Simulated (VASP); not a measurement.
# NaLu (Pm-3m) in VASP: further runs

NaLu is run at these levels: r2SCAN; tasks: single point, relaxation of cell and atoms.

All numbers are computed with VASP 6.6.1; they aren't measurements. Logs are shortened: lines on timing, memory, paths and dates and some standing lists are left out, and cuts for length are marked.

### 1 The cell of the first run

It takes space group Pm-3m (No. 221, cubic). The conventional cell has a = 3.940 Å, b = 3.940 Å, c = 3.940 Å, α = 90.00°, β = 90.00°, γ = 90.00°. Lu (site symmetry m-3m) has 8 Na at 3.41 Å and 6 Lu at 3.94 Å within 4.5 Å. Within 4.5 Å of Na (site symmetry m-3m) lie 8 Lu at 3.41 Å and 6 Na at 3.94 Å.

### 2 Single point, r2SCAN

The input, POSCAR:

```
NaLu
1.0
    3.9400330421      0.0000000000      0.0000000000
    0.0000000000      3.9400330421      0.0000000000
    0.0000000000      0.0000000000      3.9400330421
Lu Na
1 1
Direct
    0.0000000000      0.0000000000      0.0000000000
    0.5000000000      0.5000000000      0.5000000000
```

The input, INCAR.step1:

```
PREC     = Accurate       # precision mode
ENCUT    = 520            # plane-wave cutoff, eV
ISMEAR   = -1             # smearing method
SIGMA    = 0.1            # smearing width, eV
LREAL    = F              # projectors in reciprocal space
LASPH    = T              # aspherical terms in the spheres
NELM     = 60             # most SCF steps
NBANDS   = 23             # bands
GGA      = PE             # functional
ALGO     = Normal         # electronic algorithm
EDIFF    = 1E-4           # SCF threshold, eV
LWAVE    = T              # write WAVECAR
LCHARG   = F              # write CHGCAR
```

The input, INCAR.step2:

```
PREC     = Accurate       # precision mode
ENCUT    = 520            # plane-wave cutoff, eV
EDIFF    = 1E-6           # SCF threshold, eV
ISMEAR   = -1             # smearing method
SIGMA    = 0.1            # smearing width, eV
LREAL    = F              # projectors in reciprocal space
LASPH    = T              # aspherical terms in the spheres
NELM     = 60             # most SCF steps
ALGO     = Normal         # electronic algorithm
ISIF     = 2              # what is computed and relaxed
LWAVE    = F              # write WAVECAR
LCHARG   = T              # write CHGCAR
METAGGA  = R2SCAN         # meta-GGA
LMIXTAU  = T            
LELF     = T              # ELF
LVHAR    = T            
NBANDS   = 23             # bands
ISTART   = 1
```

The input, KPOINTS:

```
regular mesh
0
Gamma
  6 6 6
```

Potentials or basis: VASP PAW PBE potentials, release 64 (Lu, Na_pv).

Run with:

```
> cat potpaw_PBE.64/Lu/POTCAR potpaw_PBE.64/Na_pv/POTCAR > POTCAR
> cp INCAR.step1 INCAR
> mpirun -np 1 vasp_std > vasp.out
> cp INCAR.step2 INCAR
> mpirun -np 1 vasp_std > vasp.out
```

OUTCAR:

```text
PREC = Accurate
   ENCUT = 520
   EDIFF = 1E-6
   ISMEAR = -1
   LREAL = F
   LASPH = T
   NELM = 60
   ISIF = 2
   METAGGA = R2SCAN
   ISTART = 1

 ion  position               nearest neighbor table
   1  0.000  0.000  0.000-
   2  0.500  0.500  0.500-

  LATTYP: Found a simple cubic cell.
 ALAT       =     3.9400330421

  Lattice vectors:

 A1 = (   3.9400330421,   0.0000000000,   0.0000000000)
 A2 = (   0.0000000000,   3.9400330421,   0.0000000000)
 A3 = (   0.0000000000,   0.0000000000,   3.9400330421)

Analysis of symmetry for initial positions (statically):
=====================================================================
 Subroutine PRICEL returns:
 Original cell was already a primitive cell.

 Routine SETGRP: Setting up the symmetry group for a
 simple cubic supercell.

 Subroutine GETGRP returns: Found 48 space group operations
 (whereof 48 operations were pure point group operations)
 out of a pool of 48 trial point group operations.

The static configuration has the point symmetry O_h .

Analysis of symmetry for dynamics (positions and initial velocities):
=====================================================================
 Subroutine PRICEL returns:
 Original cell was already a primitive cell.

 Routine SETGRP: Setting up the symmetry group for a
 simple cubic supercell.

 Subroutine GETGRP returns: Found 48 space group operations
 (whereof 48 operations were pure point group operations)
 out of a pool of 48 trial point group operations.

The dynamic configuration has the point symmetry O_h .

 Subroutine INISYM returns: Found 48 space group operations
 (whereof 48 operations are pure point group operations),
 and found     1 'primitive' translations

----------------------------------------------------------------------------------------

                                     Primitive cell

  volume of cell :      61.1645

  direct lattice vectors                    reciprocal lattice vectors
     3.940033042  0.000000000  0.000000000     0.253804978  0.000000000  0.000000000
     0.000000000  3.940033042  0.000000000     0.000000000  0.253804978  0.000000000
     0.000000000  0.000000000  3.940033042     0.000000000  0.000000000  0.253804978
[... 70 lines left out ...]
   PREC   = accura    normal or accurate (medium, high low for compatibility)
   ISTART =      1    job   : 0-new  1-cont  2-samecut
   ICHARG =      0    charge: 1-file 2-atom 10-const
   ISPIN  =      1    spin polarized calculation?
   LNONCOLLINEAR =      F non collinear calculations
   LSORBIT =      F    spin-orbit coupling
   LASPH  =      T    aspherical Exc in radial PAW
   ENCUT  =  520.0 eV  38.22 Ry    6.18 a.u.   7.33  7.33  7.33*2*pi/ulx,y,z
   NELM   =     60;   NELMIN=  2; NELMDL=  0     # of ELM steps
   EDIFF  = 0.1E-05   stopping-criterion for ELM
   LREAL  =      F    real-space projection
   EDIFFG = 0.1E-04   stopping-criterion for IOM
   NSW    =      0    number of steps for IOM
   IBRION =     -1    ionic relax: 0-MD 1-quasi-New 2-CG
   NFREE  =      0    steps in history (QN), initial steepest desc. (CG)
   ISIF   =      2    stress and relaxation
   ISYM   =      2    0-nonsym 1-usesym 2-fastsym
   POTIM  = 0.5000    time-step for ionic-motion
   TEBEG  =    0.0;   TEEND  =   0.0 temperature during run
   PSTRESS=    0.0 pullay stress
   NELECT =      32.0000    total number of electrons
   NUPDOWN=      -1.0000    fix difference up-down
   EMIN   =  10.00;   EMAX   =-10.00  energy-range for DOS
   EFERMI =   0.00;   METHOD = LEGACY
   ISMEAR =    -1;   SIGMA  =   0.10  broadening in eV -4-tet -1-fermi 0-gaus
   EFERMI_NEDOS =   21; number of points for ismear=-14 and -15
   IALGO  =     38    algorithm
   IMIX   =      4    mixing-type and parameters
     AMIX     =   0.40;   BMIX     =  1.00
     AMIX_MAG =   1.60;   BMIX_MAG =  1.00
  volume/ion in A,a.u.               =      30.58       206.38
  Fermi-wavevector in a.u.,A,eV,Ry     =   1.319142  2.492817 23.675991  1.740136
  Thomas-Fermi vector in A             =   2.449062
   LORBIT       =      0    0 simple, 1 ext, 2 COOP (PROOUT), +10 PAW based schemes
   METAGGA = R2SCAN    functional components
   LHFCALC =     F    Hartree Fock is set to
   AEXX    =    0.0000 exact exchange contribution
   IVDW    =     0    specifies the selected vdW correction
   LEPSILON=     F    determine dielectric tensor
   LRPA    =     F    only Hartree local field effects (RPA)
 non-spin polarized calculation
  energy-cutoff  :      520.00
  volume of cell :       61.16
 maximum number of plane-waves:      1664
 NGX is ok and might be reduce to    30
   NGX = 15   NGY = 15   NGZ = 15

 number of electron      31.9999990 magnetization

 Free energy of the ion-electron system (eV)
  ---------------------------------------------------
  ext. energy  EPLUGINS =         0.00000000
  ---------------------------------------------------
  free energy    TOTEN  =       -40.55608524 eV

  energy without entropy =      -40.47615896  energy(sigma->0) =      -40.51612210

 E-fermi :   1.5205     XC(G=0):  -9.6019

 val. band max:        1.4589624191   @ k =   0.0000   0.0000   0.0000
 cond. band min:       1.5335061396   @ k =   0.1667   0.1667   0.0000
 fundamental gap:      0.0745437205
 Fermi energy:         1.5204703231

 k-point     1 :       0.0000    0.0000    0.0000
  band No.  band energies     occupation
      1     -57.6340      2.00000
      2     -27.5554      2.00000
      3     -27.5554      2.00000
      4     -27.5554      2.00000
      5     -23.2243      2.00000
      6     -23.2243      2.00000
[... 509 lines left out ...]
     22       6.2178      0.00000
     23       6.3074      0.00000

------------------------ aborting loop because EDIFF is reached ----------------------------------------

  FORCE on cell =-STRESS in cart. coord.  units (eV):
  Direction    XX          YY          ZZ          XY          YZ          ZX
  --------------------------------------------------------------------------------------
  -------------------------------------------------------------------------------------
  Total        0.0354547      0.0354547      0.0354547      0.0000000      0.0000000     -0.0000000
  in kB        0.9287195      0.9287195      0.9287195      0.0000000      0.0000000     -0.0000000
  external PRESSURE =       0.9287195 kB  Pullay stress =       0.0000000 kB

 VOLUME and BASIS-vectors are now :
 -----------------------------------------------------------------------------
  energy-cutoff  :      520.00
  volume of cell :       61.16
      direct lattice vectors                 reciprocal lattice vectors
     3.940033042  0.000000000  0.000000000     0.253804978  0.000000000  0.000000000
     0.000000000  3.940033042  0.000000000     0.000000000  0.253804978  0.000000000
     0.000000000  0.000000000  3.940033042     0.000000000  0.000000000  0.253804978

 POSITION                                       TOTAL-FORCE (eV/Angst)
 -----------------------------------------------------------------------------------
      0.00000      0.00000      0.00000         0.000000      0.000000      0.000000
      1.97002      1.97002      1.97002         0.000000      0.000000      0.000000
 -----------------------------------------------------------------------------------
    total drift:                                0.000000      0.000000      0.000000

  FREE ENERGIE OF THE ION-ELECTRON SYSTEM (eV)
  ---------------------------------------------------
  free  energy   TOTEN  =       -40.5560852398 eV

  energy  without entropy=      -40.4761589638  energy(sigma->0) =      -40.51612210
```

OSZICAR.step1:

```text
N       E                     dE             d eps       ncg     rms          rms(c)
DAV:   1     0.181071880594E+03    0.18107E+03   -0.13911E+04  1204   0.423E+03
DAV:   2     0.968233587614E+01   -0.17139E+03   -0.16635E+03   978   0.494E+02
DAV:   3    -0.440116595056E+01   -0.14084E+02   -0.13879E+02  1158   0.104E+02
DAV:   4    -0.497640352230E+01   -0.57524E+00   -0.57376E+00  1258   0.189E+01
DAV:   5    -0.498904226548E+01   -0.12639E-01   -0.12635E-01  1256   0.245E+00    0.329E+00
DAV:   6    -0.488990205465E+01    0.99140E-01   -0.19251E-01  1242   0.437E+00    0.156E+00
DAV:   7    -0.485900740054E+01    0.30895E-01   -0.68766E-02  1483   0.144E+00    0.218E-01
DAV:   8    -0.485777851429E+01    0.12289E-02   -0.69933E-03  1372   0.842E-01    0.107E-01
DAV:   9    -0.485810921948E+01   -0.33071E-03   -0.82262E-04  1386   0.189E-01    0.249E-02
DAV:  10    -0.485809857803E+01    0.10641E-04   -0.47858E-05   659   0.511E-02
   1 F= -.48580986E+01 E0= -.48195336E+01  d E =-.771300E-01
```

Run time: 68 s. Hardware: 1 thread of Intel Xeon Platinum 8488C (Sapphire Rapids), shared host; peak memory 0.19 GiB.

Results:

```yaml
Free_energy: -40.5561 eV
Pressure: 0.1 GPa
Band_gap_on_the_k_mesh: zero (bands 16 and 17 overlap by 0.46 eV)
```

Caveat: the PAW data sets were made with another functional, which shifts forces and pressure a little; spin-orbit coupling is left out, which moves the levels of the heavy elements.

### 3 Relaxation of cell and atoms, r2SCAN

This run uses another cell than the first one, of 34.08 Å³/atom.

The input, POSCAR:

```
NaLu
1.0
    4.0850000000      0.0000000000      0.0000000000
    0.0000000000      4.0850000000      0.0000000000
    0.0000000000      0.0000000000      4.0850000000
Lu Na
1 1
Direct
    0.0000000000      0.0000000000      0.0000000000
    0.5000000000      0.5000000000      0.5000000000
```

The input, INCAR.step1:

```
SYSTEM = NaLu
PREC     = Accurate       ! precision mode
ENCUT    = 600            ! plane-wave cutoff, eV
ISMEAR   = -1             ! smearing method
SIGMA    = 0.1            ! smearing width, eV
LREAL    = .FALSE.        ! projectors in reciprocal space
LASPH    = .TRUE.         ! aspherical terms in the spheres
NELM     = 100            ! most SCF steps
GGA      = PE             ! functional
ALGO     = Normal         ! electronic algorithm
EDIFF    = 1E-4           ! SCF threshold, eV
LWAVE    = .TRUE.         ! write WAVECAR
LCHARG   = .FALSE.        ! write CHGCAR
```

The input, INCAR.step2:

```
SYSTEM = NaLu
PREC     = Accurate       ! precision mode
ENCUT    = 600            ! plane-wave cutoff, eV
EDIFF    = 1E-6           ! SCF threshold, eV
ISMEAR   = -1             ! smearing method
SIGMA    = 0.1            ! smearing width, eV
LREAL    = .FALSE.        ! projectors in reciprocal space
LASPH    = .TRUE.         ! aspherical terms in the spheres
NELM     = 100            ! most SCF steps
ALGO     = Normal         ! electronic algorithm
ISIF     = 3              ! what is computed and relaxed
LWAVE    = .FALSE.        ! write WAVECAR
LCHARG   = .FALSE.        ! write CHGCAR
METAGGA  = R2SCAN         ! meta-GGA
LMIXTAU  = .TRUE.       
IBRION   = 2              ! ionic algorithm
NSW      = 80             ! ionic steps
EDIFFG   = -0.01          ! ionic threshold
ISTART   = 1
```

The input, KPOINTS:

```
Automatic mesh
0
G
  6 6 6
  0 0 0
```

Potentials or basis: VASP PAW PBE potentials, release 64 (Lu, Na_pv).

Run with:

```
> cat potpaw_PBE.64/Lu/POTCAR potpaw_PBE.64/Na_pv/POTCAR > POTCAR
> cp INCAR.step1 INCAR
> mpirun -np 1 vasp_std > vasp.out
> cp INCAR.step2 INCAR
> mpirun -np 1 vasp_std > vasp.out
```

It took 5.6 min on 1 thread of Intel Xeon Platinum 8488C (Sapphire Rapids), shared host; peak memory 0.24 GiB.

It converged, with:

```
Free energy                           : -40.5584 eV
Relaxed volume                        : 30.70 Å³/atom
Relaxed cell                          : a = 3.945 Å, b = 3.945 Å, c = 3.945 Å, α = 90.00°, β = 90.00°, γ = 90.00°
Space group after relaxing (to 0.1 Å) : Pm-3m (No. 221)
Energy gained by relaxing             : 25.3 meV/atom
Ionic steps                           : 4
Pressure after relaxing               : 0.0 GPa
Band gap on the k mesh                : zero (bands 16 and 17 overlap by 0.46 eV)
```

The path:
```tsv
step	energy change (eV)	largest force (eV/Å)	pressure (GPa)	volume (Å³)
1	0.0000	0.0000	-2.22	68.17
2	-0.0447	0.0000	-0.80	63.61
3	-0.0501	0.0000	-0.19	61.92
4	-0.0505	0.0000	0.03	61.41
```

Final structure:
```xyz
2
Lattice="3.9453 0.0000 0.0000 0.0000 3.9453 0.0000 0.0000 0.0000 3.9453" Properties=species:S:1:pos:R:3 pbc="T T T"
Lu    0.0000    0.0000    0.0000
Na    1.9726    1.9726    1.9726
```

Levels at points of the mesh, in eV from the Fermi level:
| k point | band 14 | band 15 | band 16 | band 17 | band 18 | band 19 |
| --- | --- | --- | --- | --- | --- | --- |
| (0.00, 0.00, 0.00) | -6.27 | -5.31 | -0.06 | -0.06 | 3.54 | 3.54 |
| (0.50, 0.00, 0.00) | -6.27 | -3.17 | -1.70 | 0.58 | 2.05 | 2.05 |
| (0.50, 0.50, 0.00) | -6.26 | -1.09 | -1.03 | 0.34 | 0.34 | 2.30 |
| (0.50, 0.50, 0.50) | -6.27 | -0.31 | -0.31 | -0.31 | 2.64 | 2.64 |

Caveat: the PAW data sets were made with another functional, which shifts forces and pressure a little; spin-orbit coupling is left out, which moves the levels of the heavy elements.

The gap in the log of VASP goes by the Fermi energy; the results here count the filled bands.